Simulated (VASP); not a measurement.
VASP runs on SrS (rock salt) share one base input (PBE GGA, plane waves, VASP's PBE PAW potentials (set 64)) and change the settings named in each case.

KPOINTS:
```
Automatic mesh
0
Gamma
7 7 7
0 0 0
```

**POSCAR**
```
SrS
1
    0.0000000000     3.0100000000     3.0100000000
    3.0100000000     0.0000000000     3.0100000000
    3.0100000000     3.0100000000     0.0000000000
Sr S
1 1
Direct
  0.0000000000   0.0000000000   0.0000000000
  0.5000000000   0.5000000000   0.5000000000
```

**INCAR**
```
SYSTEM  =  SrS
PREC  =  Accurate; ENCUT  =  400; LREAL  =  .FALSE.
LASPH  =  .TRUE.
EDIFF  =  1E-6; NELM  =  100; ALGO  =  Normal
LMAXMIX  =  4
ISMEAR  =  0; SIGMA  =  0.05
GGA  =  PE
ISIF  =  2
LWAVE  =  .FALSE.; LCHARG  =  .FALSE.
```

POTCAR, in this order: Sr_sv S (PBE.64 set). Program: vasp_std.

```csv
change,E(σ→0) (eV/atom),irreducible k-points
base run,-5.0280,20
"KGAMMA = .FALSE., KSPACING = 0.8, KPOINTS file removed",-5.0066,4
"KGAMMA = .TRUE., KSPACING = 0.16, KPOINTS file removed",-5.0281,72
"KGAMMA = .FALSE., KSPACING = 0.6, KPOINTS file removed",[?],10
"KGAMMA = .TRUE., KSPACING = 0.2, KPOINTS file removed",-5.0281,47
"KGAMMA = .FALSE., KSPACING = 0.3, KPOINTS file removed",-5.0280,20
```

### Question
Fill in the missing entries.

### Answer

- KGAMMA = .FALSE., KSPACING = 0.6, KPOINTS file removed, E(σ→0) (eV/atom): -5.0283

Left out are runs that ran out of time, are held back, or changed the cell or the kind of run, fixed moments of cells without a moment, rows past the twelfth, gaps on odd meshes, pressures of charged cells and columns that move by less than the noise.

The compound is SrS in the rock salt structure. The cell was not relaxed at this level.
